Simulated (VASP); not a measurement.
```xyz
2
Lattice="1.3655 -2.3651 0.0000 1.3655 2.3651 0.0000 0.0000 0.0000 4.3062" Properties=species:S:1:pos:R:3 pbc="T T T"
Os     1.3655     0.7884     1.0766
Os     1.3655    -0.7884     3.2297
```

All values below come from PBEsol GGA, VASP's PBE PAW potentials (set 64) (plane waves; VASP). Numerical set-up: 480 eV cut-off, 18×18×10 Γ-centred mesh, first-order Methfessel-Paxton smearing of 0.10 eV, potentials Os.

Each row applies one change to this cell, which was relaxed at other settings and keeps the small stress of the first row; at a fixed cut-off the stress holds a Pulay part, so it need not integrate to ΔE exactly. Stress is in GPa, positive when the cell is compressed.

```tsv
change	ΔE (meV/atom)	σxx	σyy	σzz	largest shear component, with its sign (GPa)	largest force (eV/Å)
none	0.0	-0.60	-0.60	1.31	0.00	0.000
biaxial strain of +0.5 % in the xy plane	2.7	-5.59	-5.59	-1.30	0.00	0.000
biaxial strain of -0.5 % in the xy plane	1.8	4.74	4.74	3.98	0.00	0.000
biaxial strain of +1.0 % in the xy plane	9.6	-10.22	-10.22	-3.88	0.00	0.000
biaxial strain of -1.0 % in the xy plane	8.4	10.45	10.45	6.73	0.00	0.000
biaxial strain of +1.5 % in the xy plane	…	…	…	…	…	…
biaxial strain of -1.5 % in the xy plane	20.0	16.53	16.53	9.61	0.00	0.000
biaxial strain of +2.0 % in the xy plane	35.1	-18.54	-18.54	-8.90	0.00	0.000
biaxial strain of -2.0 % in the xy plane	36.9	22.99	22.99	12.60	0.00	0.000
biaxial strain of +2.5 % in the xy plane	…	…	…	…	…	…
biaxial strain of -2.5 % in the xy plane	59.3	29.89	29.89	15.66	0.00	0.000
biaxial strain of +3.0 % in the xy plane	74.5	-25.92	-25.92	-13.35	0.00	0.000
biaxial strain of -3.0 % in the xy plane	87.6	37.28	37.28	18.74	0.00	0.000
```

**Question.** Complete the blanks.

**Answer.** 
- biaxial strain of +1.5 % in the xy plane, ΔE (meV/atom): 20.5
- biaxial strain of +1.5 % in the xy plane, σxx: -14.52
- biaxial strain of +1.5 % in the xy plane, σyy: -14.52
- biaxial strain of +1.5 % in the xy plane, σzz: -6.44
- biaxial strain of +1.5 % in the xy plane, largest shear component, with its sign (GPa): 0.00
- biaxial strain of +1.5 % in the xy plane, largest force (eV/Å): 0.000
- biaxial strain of +2.5 % in the xy plane, ΔE (meV/atom): 53.1
- biaxial strain of +2.5 % in the xy plane, σxx: -22.33
- biaxial strain of +2.5 % in the xy plane, σyy: -22.33
- biaxial strain of +2.5 % in the xy plane, σzz: -11.22
- biaxial strain of +2.5 % in the xy plane, largest shear component, with its sign (GPa): 0.00
- biaxial strain of +2.5 % in the xy plane, largest force (eV/Å): 0.000

Failed runs are left out, and for metals the shear rows, which the mesh's noise covers.

The compound is Os in the hcp structure.
